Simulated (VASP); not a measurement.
An input for Quantum ESPRESSO's pw.x (written as the equivalent of a VASP run, and not itself run):

```
&CONTROL
  calculation = 'scf'
  pseudo_dir = './pseudo'
  outdir = './out'
  tprnfor = .true.
  tstress = .true.
/
&SYSTEM
  ibrav = 0
  nat = 2
  ntyp = 1
  ecutwfc = 72
  occupations = 'smearing'
  smearing = 'methfessel-paxton'
  degauss = 0.00735
  input_dft = 'pbesol'
/
&ELECTRONS
  conv_thr = 7.3e-09
  electron_maxstep = 100
/
ATOMIC_SPECIES
  Sn 118.710 Sn.upf
CELL_PARAMETERS angstrom
     0.0000000    3.2689568    3.2689568
     3.2689568    0.0000000    3.2689568
     3.2689568    3.2689568    0.0000000
ATOMIC_POSITIONS crystal
  Sn   0.0114715  0.0114715 -0.0114715
  Sn   0.2500000  0.2500000  0.2500000
K_POINTS automatic
  10 10 10 0 0 0
```

Question: Write the VASP files for the same calculation (PBEsol).

Answer: One answer among several that fit: 
**POSCAR**
```
Sn
1
    0.0000000000     3.2689568387     3.2689568387
    3.2689568387     0.0000000000     3.2689568387
    3.2689568387     3.2689568387     0.0000000000
Sn
2
Direct
  0.0114715494   0.0114715494  -0.0114715494
  0.2500000000   0.2500000000   0.2500000000
```

**KPOINTS**
```
Automatic mesh
0
Gamma
10 10 10
0 0 0
```

### INCAR
```
ALGO  =  Normal
EDIFF  =  1E-7
ENCUT  =  480
GGA  =  PS
ISIF  =  2
ISMEAR  =  1
LASPH  =  .TRUE.
LCHARG  =  .FALSE.
LMAXMIX  =  4
LREAL  =  .FALSE.
LWAVE  =  .FALSE.
NELM  =  100
PREC  =  Accurate
SIGMA  =  0.1
SYSTEM  =  Sn
```

POTCAR, in this order: Sn_d (PBE.64 set). Program: vasp_std.

Limits of the translation: the potentials are each code's own (VASP's PAW set, PseudoDojo norm-conserving files in pw.x), so ENCUT and ecutwfc are chosen apart and not converted; conv_thr bounds pw.x's estimated SCF error, while EDIFF bounds the energy change between steps.

The compound is Sn in the diamond structure, grey tin, stable below 13 °C. This cell was strained or had an atom moved on purpose.
